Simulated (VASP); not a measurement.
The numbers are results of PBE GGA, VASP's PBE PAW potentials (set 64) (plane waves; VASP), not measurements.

Input for VASP

KPOINTS:
```
Automatic mesh
0
Gamma
9 9 5
0 0 0
```

INCAR:
```
ALGO = Normal
EDIFF = 1E-6
ENCUT = 300
GGA = PE
ISIF = 2
ISMEAR = -1
ISPIN = 2
LASPH = .TRUE.
LCHARG = .FALSE.
LMAXMIX = 6
LORBIT = 11
LREAL = .FALSE.
LWAVE = .FALSE.
MAGMOM = 5.0 5.0
NELM = 100
PREC = Accurate
SIGMA = 0.1
SYSTEM = Dy
```

File POSCAR:
```
Dy
1
    3.5903000000     0.0000000000     0.0000000000
   -1.7951500000     3.1092910000     0.0000000000
    0.0000000000     0.0000000000     5.6475000000
Dy
2
Direct
  0.3333330000   0.6666670000   0.2500000000
  0.6666670000   0.3333330000   0.7500000000
```

POTCAR, in this order: Dy (PBE.64 set). Program: vasp_std.

Output

**OSZICAR**
```
       N       E                     dE             d eps       ncg     rms          rms(c)
DAV:   1     0.242642082847E+03    0.24264E+03   -0.11059E+04  5200   0.272E+03
DAV:   2     0.302205815330E+02   -0.21242E+03   -0.19743E+03  4953   0.290E+02
DAV:   3    -0.698252429628E+01   -0.37203E+02   -0.35405E+02  5500   0.112E+02
DAV:   4    -0.138838595370E+02   -0.69013E+01   -0.67595E+01  8139   0.417E+01
DAV:   5    -0.142299663390E+02   -0.34611E+00   -0.34402E+00  6623   0.112E+01    0.329E+01
DAV:   6    -0.351249566555E+02   -0.20895E+02   -0.11005E+02  4871   0.153E+02    0.152E+02
DAV:   7    -0.209850747995E+02    0.14140E+02   -0.95198E+00  4753   0.258E+01    0.102E+02
DAV:   8    -0.192303553852E+02    0.17547E+01   -0.56031E+01  5107   0.481E+01    0.411E+01
DAV:   9    -0.174834482563E+02    0.17469E+01   -0.27669E+00  7580   0.151E+01    0.554E+01
DAV:  10    -0.191503799400E+02   -0.16669E+01   -0.86441E-01  6849   0.118E+01    0.486E+01
DAV:  11    -0.166781980159E+02    0.24722E+01   -0.94412E-01  4776   0.186E+01    0.291E+01
DAV:  12    -0.156417080482E+02    0.10365E+01   -0.15988E+00  6035   0.163E+01    0.108E+01
DAV:  13    -0.157964957873E+02   -0.15479E+00   -0.54989E-01  7364   0.627E+00    0.735E+00
DAV:  14    -0.158646760640E+02   -0.68180E-01   -0.76987E-02  7247   0.309E+00    0.878E+00
DAV:  15    -0.158147369517E+02    0.49939E-01   -0.76643E-02  5970   0.415E+00    0.430E+00
DAV:  16    -0.158035967298E+02    0.11140E-01   -0.86226E-02  5660   0.322E+00    0.343E+00
DAV:  17    -0.157991831200E+02    0.44136E-02   -0.14884E-02  6413   0.163E+00    0.288E+00
DAV:  18    -0.157979884170E+02    0.11947E-02   -0.12054E-02  6153   0.150E+00    0.324E+00
DAV:  19    -0.158008945260E+02   -0.29061E-02   -0.32954E-03  7057   0.725E-01    0.315E+00
DAV:  20    -0.158018927398E+02   -0.99821E-03   -0.10372E-03  6834   0.468E-01    0.301E+00
DAV:  21    -0.158024924422E+02   -0.59970E-03   -0.16745E-03  6209   0.463E-01    0.238E+00
DAV:  22    -0.158012701156E+02    0.12223E-02   -0.49060E-03  5794   0.719E-01    0.886E-01
DAV:  23    -0.158016619339E+02   -0.39182E-03   -0.96555E-04  5969   0.468E-01    0.102E+00
DAV:  24    -0.158014780020E+02    0.18393E-03   -0.27764E-04  6577   0.361E-01    0.698E-01
DAV:  25    -0.158015515049E+02   -0.73503E-04   -0.32384E-04  6687   0.264E-01    0.345E-01
DAV:  26    -0.158015811924E+02   -0.29687E-04   -0.12374E-04  6765   0.750E-02    0.303E-01
DAV:  27    -0.158015824581E+02   -0.12657E-05   -0.10075E-05  5288   0.199E-02    0.296E-01
DAV:  28    -0.158015814908E+02    0.96734E-06   -0.16166E-06  3084   0.286E-02
   1 F= -.15801581E+02 E0= -.15617035E+02  d E =-.369092E+00  mag=     9.6267
```

File OUTCAR:
```
------------------------ aborting loop because EDIFF is reached ----------------------------------------
  FORCE on cell =-STRESS in cart. coord.  units (eV):
  Direction    XX          YY          ZZ          XY          YZ          ZX
  --------------------------------------------------------------------------------------
  Total        0.2655687      0.2655687      1.0037962      0.0000000      0.0000000      0.0000000
  in kB        6.7489953      6.7489952     25.5098434      0.0000000      0.0000000      0.0000000
  external PRESSURE =      13.0026113 kB  Pullay stress =       0.0000000 kB
  volume of cell :       63.04
      direct lattice vectors                 reciprocal lattice vectors
     3.590300000  0.000000000  0.000000000     0.278528257  0.160808364  0.000000000
    -1.795150000  3.109291000  0.000000000     0.000000000  0.321616729  0.000000000
     0.000000000  0.000000000  5.647500000     0.000000000  0.000000000  0.177069500
 POSITION                                       TOTAL-FORCE (eV/Angst)
 -----------------------------------------------------------------------------------
     -0.00000      2.07286      1.41187         0.000000      0.000000      0.000000
      1.79515      1.03643      4.23562        -0.000000     -0.000000      0.000000
 -----------------------------------------------------------------------------------
    total drift:                               -0.001680      0.000970     -0.000017
  FREE ENERGIE OF THE ION-ELECTRON SYSTEM (eV)
  ---------------------------------------------------
  free  energy   TOTEN  =       -15.8015814908 eV

  energy  without entropy=      -15.4324894554  energy(sigma->0) =      -15.61703547

 total charge

# of ion       s       p       d       f       tot
--------------------------------------------------
    1        2.164   5.789   0.517   9.287  17.758
    2        2.164   5.789   0.517   9.287  17.758
--------------------------------------------------
tot          4.329  11.579   1.034  18.574  35.515

 magnetization (x)

# of ion       s       p       d       f       tot
--------------------------------------------------
    1        0.010  -0.040   0.083   4.571   4.624
    2        0.010  -0.040   0.083   4.571   4.624
--------------------------------------------------
tot          0.019  -0.081   0.166   9.143   9.248
```
(Selected blocks of OUTCAR.)

At this cut-off the stress carries a Pulay error, which pulls relaxed volumes low.

The structure comes from a measured Dy entry of the Crystallography Open Database, whose conditions weren't checked. The cell was not relaxed at this level. Only ferromagnetic order was run, without spin–orbit coupling or a Hubbard U. Plain PBE treats the localised 4f shell of Dy poorly: it leaves partly filled 4f bands at the Fermi level, so the energy, moment and stress here are no guide to the real metal.
